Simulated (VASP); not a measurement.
# GaHCl₂: screened Coulomb integrals of an active space by constrained RPA

GaHCl₂, molecule in box, 4 atoms in the cell. PBE, constrained RPA for the effective Coulomb interaction; PAW potentials Cl_GW, Ga_d_GW, H_GW (PBE set).

Room added around the molecule (Å): 8; Target states: HOMO-1 to LUMO+1; Empty bands asked for: 341; Cutoff of the response function (eV): 80.

## Input

INCAR.step1:
```
SYSTEM = GaHCl2
  ENCUT = 420
  PREC = Accurate
  ISMEAR = -1
  SIGMA = 0.02
  LASPH = .TRUE.
  EDIFF = 1E-7
  GGA = PE
  ALGO = Normal
  NELM = 150
  LWAVE = .TRUE.
  LCHARG = .FALSE.
```

INCAR.step2, as INCAR.step1 but for:
```
- NELM = 150
+ NELM = 40
+ NELMIN = 12
+ NBANDS = 355
+ LOPTICS = .TRUE.
```

INCAR.step3:
```
SYSTEM = GaHCl2
ENCUT = 420
PREC = Accurate
ISMEAR = -1
SIGMA = 0.02
LASPH = .True.
GGA = PE
ALGO = CRPA
NBANDS = 356
ENCUTGW = 80
PRECFOCK = Fast
LOCALIZED_BASIS = BLOCH
LWAVE = .False.
LCHARG = .False.
NCRPA_BANDS = 13 14 15 16
NTARGET_STATES = 13 14 15 16
```

KPOINTS:
```
k-points
0
Gamma
  1 1 1
```

POSCAR:
```
GaHCl2
1.0
   10.9700000000      0.0000000000      0.0000000000
    0.0000000000     11.0500000000      0.0000000000
    0.0000000000      0.0000000000      9.3700000000
Cl Ga H
2 1 1
Direct
    0.3645351000      0.4957737600      0.4269370400
    0.6354649000      0.3617737600      0.5730629600
    0.5509890600      0.5177737600      0.4839274300
    0.6199954500      0.6382262400      0.4621664900
```

Commands (each step's output is kept before the next begins):
```
cat potpaw_PBE.64/Cl_GW/POTCAR potpaw_PBE.64/Ga_d_GW/POTCAR potpaw_PBE.64/H_GW/POTCAR > POTCAR
cp INCAR.step1 INCAR
mpirun -np 4 vasp_std > vasp.out
cp INCAR.step2 INCAR
mpirun -np 4 vasp_std > vasp.out
cp INCAR.step3 INCAR
mpirun -np 4 vasp_std > vasp.out
```

## Result

- Screened Coulomb integral, mean over all pairs of target states (eV): 6.11
- Bare Coulomb integral, mean over all pairs (eV): 7.25
- Screened exchange between different states, mean (eV): 0.43
- Bare exchange between different states, mean (eV): 0.78

Target levels:

| Band | Energy (eV) | Occupation |
|---|---|---|
| 13 | -7.33 | 1.00 |
| 14 | -7.28 | 1.00 |
| 15 | -2.07 | 0.00 |
| 16 | -1.66 | 0.00 |

Screened density-density integrals (eV):

| Band | 13 | 14 | 15 | 16 |
|---|---|---|---|---|
| 13 | 6.72 | 6.66 | 5.69 | 5.89 |
| 14 | 6.66 | 7.21 | 5.53 | 5.75 |
| 15 | 5.69 | 5.53 | 6.65 | 6.02 |
| 16 | 5.89 | 5.75 | 6.02 | 6.09 |

Screened exchange integrals (eV):

| Band | 13 | 14 | 15 | 16 |
|---|---|---|---|---|
| 13 | 6.72 | 1.43 | 0.08 | 0.29 |
| 14 | 1.43 | 7.21 | 0.05 | 0.19 |
| 15 | 0.08 | 0.05 | 6.65 | 0.52 |
| 16 | 0.29 | 0.19 | 0.52 | 6.09 |

Bare density-density integrals (eV):

| Band | 13 | 14 | 15 | 16 |
|---|---|---|---|---|
| 13 | 8.30 | 8.39 | 6.40 | 6.86 |
| 14 | 8.39 | 9.45 | 6.11 | 6.63 |
| 15 | 6.40 | 6.11 | 8.06 | 7.13 |
| 16 | 6.86 | 6.63 | 7.13 | 7.23 |

VASP 6.6.1 took 93 s on 4 cores (Intel Xeon 6975P-C (Granite Rapids)), a shared host.
